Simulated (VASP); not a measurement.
All values below come from LDA (Ceperley-Alder, Perdew-Zunger), VASP's LDA PAW potentials (set 64) (plane waves; VASP). For the first row: Numerical set-up: 400 eV cut-off, 7×7×4 Γ-centred mesh, tetrahedra with Blöchl corrections, potentials Ba_sv Cd P.

| system | energy (eV/atom) |
|---|---|
| BaCd₂P₂ (space group P-3m1) | -4.0742 |
| Ba (bcc) | -2.2501 |
| Cd (hcp) | -1.5195 |
| P (black) | -6.0286 |

The references are the elements' solids at the same level; no temperature or zero-point terms are added.

**Question.** What is the formation energy per atom of BaCd2P2?

**Answer.** The references average (1×(-2.2501) + 2×(-1.5195) + 2×(-6.0286))/5 = -3.4693 eV, so the formation energy is -4.0742 − (-3.4693) = -0.605 eV/atom.
